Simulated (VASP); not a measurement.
Output of a VASP run:

### OSZICAR
```
       N       E                     dE             d eps       ncg     rms          rms(c)
DAV:   1     0.155430464858E+03    0.15543E+03   -0.94518E+03  2668   0.140E+03
DAV:   2     0.409349268504E+01   -0.15134E+03   -0.14772E+03  2852   0.346E+02
DAV:   3    -0.895507011859E+01   -0.13049E+02   -0.12928E+02  3502   0.105E+02
DAV:   4    -0.927316007956E+01   -0.31809E+00   -0.31795E+00  2968   0.197E+01
DAV:   5    -0.928479032798E+01   -0.11630E-01   -0.11630E-01  3664   0.362E+00    0.440E+00
DAV:   6    -0.876446379843E+01    0.52033E+00   -0.16298E+00  3960   0.969E+00    0.309E+00
DAV:   7    -0.876621155412E+01   -0.17478E-02   -0.15348E-01  2858   0.221E+00    0.181E+00
DAV:   8    -0.877005260726E+01   -0.38411E-02   -0.17205E-02  2906   0.164E+00    0.312E-01
DAV:   9    -0.876955259577E+01    0.50001E-03   -0.36364E-03  4192   0.597E-01    0.960E-02
DAV:  10    -0.876977310353E+01   -0.22051E-03   -0.39571E-04  2810   0.131E-01    0.587E-02
DAV:  11    -0.876977878164E+01   -0.56781E-05   -0.66421E-05  3310   0.100E-01    0.130E-02
DAV:  12    -0.876977991211E+01   -0.11305E-05   -0.42204E-06  3296   0.219E-02    0.304E-03
DAV:  13    -0.876977995083E+01   -0.38718E-07   -0.18049E-07  2544   0.563E-03
   1 F= -.87697800E+01 E0= -.87697800E+01  d E =-.876978E+01
```

File OUTCAR:
```
------------------------ aborting loop because EDIFF is reached ----------------------------------------
  FORCE on cell =-STRESS in cart. coord.  units (eV):
  Direction    XX          YY          ZZ          XY          YZ          ZX
  --------------------------------------------------------------------------------------
  Total        0.0258817      0.0260548      0.0260548      0.0000000     -0.0338875      0.0000000
  in kB        0.7664509      0.7715767      0.7715767      0.0000000     -1.0035322      0.0000000
  external PRESSURE =       0.7698681 kB  Pullay stress =       0.0000000 kB
  volume of cell :       54.10
      direct lattice vectors                 reciprocal lattice vectors
     0.000000000  3.009411673  3.009411673    -0.166560795  0.166145431  0.166145431
     3.001906906  0.007504767  3.001906906     0.166560795 -0.166978240  0.166978240
     3.001906906  3.001906906  0.007504767     0.166560795  0.166978240 -0.166978240
  FREE ENERGIE OF THE ION-ELECTRON SYSTEM (eV)
  ---------------------------------------------------
  free  energy   TOTEN  =        -8.7697799508 eV

  energy  without entropy=       -8.7697799508  energy(sigma->0) =       -8.76977995

 reached required accuracy - stopping structural energy minimisation
```
(Selected blocks of OUTCAR.)

**POSCAR**
```
PbS
1
    0.0000000000     3.0094116734     3.0094116734
    3.0019069061     0.0075047673     3.0019069061
    3.0019069061     3.0019069061     0.0075047673
Pb S
1 1
Direct
  0.0000000000   0.0000000000   0.0000000000
  0.5000000000   0.5000000000   0.5000000000
```

Task: Write an INCAR and KPOINTS that could have produced this output.

Result: One answer among several that fit: the input of the run itself, PBE GGA, plane waves, VASP's PBE PAW potentials (set 64).

### KPOINTS
```
Automatic mesh
0
gamma
  8 8 8
0 0 0
```

**INCAR**
```
ALGO=Normal
EDIFF=1E-7
EDIFFG=-0.01
ENCUT=480
GGA=PE
IBRION=2
ISIF=2
ISMEAR=0
LASPH=.True.
LCHARG=.False.
LMAXMIX=4
LREAL=.False.
LWAVE=.False.
NELM=100
NSW=30
PREC=Accurate
SIGMA=0.05
SYSTEM=PbS
```

POTCAR, in this order: Pb_d S (PBE.64 set). Program: vasp_std.

The compound is PbS in the rock salt structure. This cell was strained or had an atom moved on purpose.
